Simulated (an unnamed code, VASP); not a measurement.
# InGaAs2: VASP beside the unnamed code

Wanted: the spread between two codes on one cell, functional and k mesh. The cell is generated by rule, not measured, and may not be a known phase. The cell is taken from a series of runs on this material, whose earlier steps may have relaxed, scaled, displaced or heated it; both programs get it as it stands.

Program: the unnamed code. Level of theory: plane waves, with VASP 6.6.1 beside it; LDA. Results are calculated unless marked as measured.

The structure was built from a prototype and need not be the compound's stable phase.

### Step 1. Starting point

The structure is tetragonal, space group P-4m2 (No. 115). Conventional cell: a = 4.100 Å, b = 4.100 Å, c = 5.850 Å, α = 90.00°, β = 90.00°, γ = 90.00°. Nearest to In lie 4 As at 2.59 Å. Nearest to As lie 2 Ga at 2.45 Å and 2 In at 2.59 Å. Nearest to Ga lie 4 As at 2.45 Å. Farther neighbours are not listed.

### Step 2. The unnamed code: zone-centre phonons, LDA

The unnamed code runs on its PAW soft_1 files.

Second derivatives magnify differences that forces hide, and they need a tight electronic threshold.

input.yaml

```yaml
crystal:
  lattice:
    - [4.0998413421, 0.0, 0.0]
    - [0.0, 4.0998413421, 0.0]
    - [0.0, 0.0, 5.850183291]
  atoms:
    - { symbol: In, position: [0.0, 0.0, 0.0] }
    - { symbol: As, position: [0.5, 0.0, 0.2698602301] }
    - { symbol: Ga, position: [0.5, 0.5, 0.5] }
    - { symbol: As, position: [0.0, 0.5, 0.7301397699] }
kpoints:
  mp_grid: { grid: [8, 8, 5], shift: [0.5, 0.5, 0.5] }
hamiltonian:
  xc: lda
  pseudopotentials: { kind: paw, paw: { folder: soft_1 }, xc_functional: pbe }
scf:
  occupations: { method: fixed }
output:
  eigenvalues: true
phonons:
  method: dfpt
```

On the command line:

```console
$ dft run input.yaml --threads 4 --pin off --max-ram 16384MiB --backend cpu --events-out ev --progress --plain --runs-dir out
```

Numbers of over 12 decimals in the logs are rounded to 6 here.

What it wrote:

```text
zone centre: on kpoints.mp_grid the ground state, and the responses unless they are solved on pairs of k-points, stand on 48 of the mesh's 320 k-points, reduced under 4 symmetry operations, with k and −k counted as one. Each operation leaves every solved displacement unchanged or reverses it
Engine: dft, aarch64-unknown-linux-gnu
Pseudopotentials: kind: paw
Pseudopotential: In, paw, valence charge 13, recommended cutoff 420 eV (normal), soft_1/In.paw
Pseudopotential: As, paw, valence charge 15, recommended cutoff 420 eV (normal), soft_1/As.paw
Pseudopotential: Ga, paw, valence charge 13, recommended cutoff 420 eV (normal), soft_1/Ga.paw
Functional definition: SPW92
  exchange = slater_x
  correlation = pw_c
Crystal: 4 atoms, lattice volume = 98.334 Å³
Basis set: ecut = 420 eV, 1907 PW (Γ), exchange–correlation on 60×60×80 points (8 copies of the dense FFT grid, shifted against one another)
Bands: 34, of which v1, the nominal top of the filled ones, is band 28 counted from 1 (27 counted from 0)
Symmetry: 8 space group operations
k-points: 48 of 320 (irreducible under 4 space group operations, time reversal used)
Non-local potential: In, projectors of the file, l = 0: 2, l = 1: 2, l = 2: 2, l = 3: 1
Non-local potential: As, projectors of the file, l = 0: 2, l = 1: 2, l = 2: 3, l = 3: 1
Non-local potential: Ga, projectors of the file, l = 0: 2, l = 1: 2, l = 2: 3, l = 3: 1
PAW form: soft (Blöchl's): semilocal exchange-correlation on the pseudo side does not see the compensation charge
PAW frozen core: In, regenerated for the run's functional, and the local potential with it (the file was generated under x = pbe(κ = 0.804, μ = 0.219515), c = pbe(β = 0.066725))
PAW frozen core: As, regenerated for the run's functional, and the local potential with it (the file was generated under x = pbe(κ = 0.804, μ = 0.219515), c = pbe(β = 0.066725))
PAW frozen core: Ga, regenerated for the run's functional, and the local potential with it (the file was generated under x = pbe(κ = 0.804, μ = 0.219515), c = pbe(β = 0.066725))
PAW one-centre angular grid: In, 590 points (default); XC on 64 Gauss nodes
PAW one-centre angular grid: As, 590 points (default); XC on 64 Gauss nodes
PAW one-centre angular grid: Ga, 590 points (default); XC on 64 Gauss nodes
Initial density: superposition of atomic densities (chi_scale 0.1, normalization cell, long waves kept (reshape's long-wave potential 0.01 eV rms))
Initial wavefunctions: pseudopotential atomic-orbital guess
Functional: x = slater, c = lda
SCF iter   1: F=—  HF=-18712.802842 eV  |F-HF|=—  |Δ(HF+E_count)|=         —  Δρ=3.49e-2  dr2=8.55e-1  ethr=3.10e-3  ⟨swp⟩=5.0  Hψ=5778  notcnv=0  defer=190
preconditioner: auto → Resta (q_TF=auto, 2.484 Å⁻¹)  ε∞=3.4  [insulator: Δε(μ)=1.219 eV  Ē_g=14.486 eV  n_scr=28 (ndim 8)  ℏωp=22.5 eV  f_vac=0.003  ε∞_Penn≈3.4]
SCF iter   2: F=—  HF=-18712.623843 eV  |F-HF|=—  |Δ(HF+E_count)|=   1.79e-1  Δρ=1.93e-2  dr2=2.93e-1  ethr=1.53e-3  ⟨swp⟩=2.0  Hψ=2112  notcnv=0  defer=192
SCF iter   3: F=—  HF=-18712.534000 eV  |F-HF|=—  |Δ(HF+E_count)|=   8.98e-2  Δρ=2.22e-3  dr2=5.77e-3  ethr=5.24e-4  ⟨swp⟩=2.0  Hψ=1941  notcnv=0  defer=189
SCF iter   4: F=—  HF=-18712.533205 eV  |F-HF|=—  |Δ(HF+E_count)|=   7.95e-4  Δρ=1.61e-3  dr2=1.82e-3  ethr=1.03e-5  ⟨swp⟩=3.0  Hψ=2590  notcnv=0  defer=192
SCF iter   5: F=—  HF=-18712.532593 eV  |F-HF|=—  |Δ(HF+E_count)|=   6.11e-4  Δρ=6.45e-4  dr2=4.46e-4  ethr=3.26e-6  ⟨swp⟩=2.0  Hψ=2509  notcnv=0  defer=192
SCF iter   6: F=—  HF=-18712.532567 eV  |F-HF|=—  |Δ(HF+E_count)|=   2.60e-5  Δρ=2.11e-4  dr2=3.62e-5  ethr=7.97e-7  ⟨swp⟩=2.0  Hψ=2168  notcnv=0  defer=159
SCF iter   7: F=—  HF=-18712.532566 eV  |F-HF|=—  |Δ(HF+E_count)|=   9.35e-7  Δρ=3.20e-5  dr2=1.11e-6  ethr=6.46e-8  ⟨swp⟩=2.0  Hψ=2326  notcnv=0  defer=83
SCF iter   8: F=—  HF=-18712.532567 eV  |F-HF|=—  |Δ(HF+E_count)|=   8.86e-7  Δρ=8.68e-6  dr2=5.86e-8  ethr=1.99e-9  ⟨swp⟩=2.0  Hψ=2974  notcnv=0  defer=83
SCF iter   9: F=—  HF=-18712.532567 eV  |F-HF|=—  |Δ(HF+E_count)|=   1.42e-8  Δρ=4.14e-6  dr2=1.12e-8  ethr=1.05e-10  ⟨swp⟩=2.0  Hψ=2893  notcnv=0  defer=83
SCF iter  10: F=—  HF=-18712.532567 eV  |F-HF|=—  |Δ(HF+E_count)|=   4.47e-9  Δρ=6.38e-7  dr2=4.76e-10  ethr=2.00e-11  ⟨swp⟩=2.7  Hψ=2465  notcnv=0  defer=83
SCF iter  11: F=-18712.532567 eV  HF=-18712.532567 eV  |F-HF|=1.09e-11  |Δ(HF+E_count)|=  1.71e-10  Δρ=2.13e-7  dr2=6.54e-11  ethr=1.00e-12  ⟨swp⟩=12.1  Hψ=10677  notcnv=0
SCF 1 converged in 11 iterations: F = -18712.532567 eV  dr2 = 6.54e-11
  greatest PAW one-centre occupation: 0.999 electrons in one spin orbital (limit 2), on the As atom at site 1 (counted from 0), in its partial waves of l = 2
DFPT response loops at Γ: preconditioner auto → Resta (q_TF=auto, 2.484 Å⁻¹)  ε∞=7.4 (no band partly filled); β = 1.00, the filter's whole step (`scf.mixing.beta` (0.50) is not read by the response loops at its default; to damp them type it under 1.00, their step now; it binds the ground state too); Broyden in place of MSR1
SCF converged after 11 iterations
Free energy (F): -18712.532567 eV
Harris-Foulkes:  -18712.532567 eV  (|F-HF|=1.09e-11)
Internal energy: -18712.532567 eV  (E = F + TS)
E sigma→0 (E₀):  -18712.532567 eV
Fermi energy:    7.657561 eV
--- Per-component energies (eV) ---
  E_band       = -645.234688
  E_kinetic    = 529.997347
  E_local      = -7138.085660  (includes V_loc(G=0)·N_el)
  E_nonlocal   = -540.766790
  E_hartree    = 3862.178932
  E_xc         = -346.240594
  E_vxc        = -295.881188  (∫ρ·V_xc dr)
  E_paw        = -9849.260822  (= ΣΔE_a)
  E_vpaw       = -924.856248  (= ΣTr[D̂ρ^β])
  E_aug_tail   = -0.000144  (compensation charges beyond the density's cutoff)
  E_ewald      = -5236.518310
  E_core_change = 6.163474  (= ΣΔE_core)
  E_smearing   = -0.000000  (= −TS)
  E_closure    = -0.000000  (closes the sum)
  Σ components = -18712.532567   (vs F -18712.532567, Δ=0.00e0)
--- Band table (eV; the first three rows and the last of 48) ---
  k-point 0: bands = [... 24 lower, 5.1038, 6.3699, 7.5096, 7.6576, 8.8082, 9.4592, 9.9388, 11.4803, ... 2 higher]
  k-point 1: bands = [... 24 lower, 5.4243, 5.4792, 6.8404, 7.2010, 9.5760, 9.7383, 10.4494, 11.1113, ... 2 higher]
  k-point 2: bands = [... 24 lower, 5.7697, 5.7976, 6.4533, 6.4921, 9.8963, 9.9853, 10.7561, 11.1065, ... 2 higher]
  k-point 47: bands = [... 24 lower, 4.1957, 4.2311, 4.9078, 5.0306, 11.4875, 11.6354, 12.3215, 12.5051, ... 2 higher]
--- Phonons (Γ-DFPT): 7 representative perturbations + reference, on 48 of 320 k-points (Σ response iterations 21) ---
  k mesh reduced under 4 symmetry operations, with k and −k counted as one. Each operation leaves every solved displacement unchanged or reverses it
  ASR residual: 2.200e-4 → 0.000e0 eV/Å²; symmetrization residual: 1.334e-5 eV/Å²
  ASR residual per site (eV/Å²): 5.99e-5 7.67e-5 2.20e-4 7.67e-5
  Γ frequencies (cm⁻¹): 0.00 0.00 0.00 60.24 60.24 195.96 207.85 223.77 223.77 244.60 244.60 246.94
  non-analytic LO–TO correction: not included (Born effective charges unavailable; polar crystals: no LO–TO splitting at Γ)
```

It took 36 s on 4 threads of Arm Neoverse V1, shared host; peak memory 0.84 GiB.

Reading the cycles: dr2 is the Hartree energy of the density residual (eV), the measure of convergence; HF is the Harris–Foulkes estimate of the energy, which meets the free energy F at convergence.

(Part 1 of 3 ends here.)

[Lines on the potential files, build, host, timing and source positions are cut from VASP's logs without a mark.]

[Logs are printed without paths, hosts, clocks, repeated set-up lines and the standing remarks that a program may print on its own settings, such as how far it seeks lower states.]

[Hosts, paths, dates, database ids (printed as entryN), source tags and the programs' standing remarks are cut or masked in the printed files.]

[VASP runs that did not converge can be left out without a line of their own.]
